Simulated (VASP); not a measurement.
A metal, barrier and metal stack: ZrC/BP/ZrC. The cell holds 14 atoms: 4 C, 4 Zr, 3 P and 3 B. Cell: a = 3.330 Å, b = 3.330 Å, c = 35.435 Å, α = 90.0°, β = 90.0°, γ = 120.0°. It derives from  (ZrC/BP/ZrC). Vacuum lies along c. The calculation used PBE; plane waves and PAW (C, Zr_sv, P, B) (and 1 further level or step) in VASP 6.6.1, with PAW datasets (C, Zr_sv, P, B), PAW release PBE 64, 9×9×1 k-mesh, ENCUT 400 eV, ISMEAR -1, SIGMA 0.1 eV in one of its runs. The work function of the clean slab is 6.19 eV and the work function of the lower face is 6.15 eV. The work function is 6.19 eV at the upper face and 6.15 eV at the lower. At the Fermi level the layers hold between 0.029 and 0.83 states/eV an atom; the least lies at a height of 14.9 Å. Values taken over the cell's volume include its vacuum. The cell in the plane was kept as given and was not relaxed here.

Measured cost of this study's runs, whether or not they are used above (VASP, PBE, Zr4B3P3C4, 14 atoms, k-mesh 9×9×1, cutoff 400 eV), all on 4 MPI ranks of AMD EPYC 7R43 (Zen 3), shared host:

| run | wall time |
| --- | --- |
| relaxation of atoms | 18 min |
| SCF and DOS | 2 min |

[Hosts, paths, dates, database ids (printed as entryN), source tags and the programs' standing remarks are cut or masked in the printed files.]

[Runs that stopped without an error message from VASP are left out.]

[In band tables of VASP the shares of atoms and orbitals are scaled to a sum of 1 inside the atoms' spheres.]
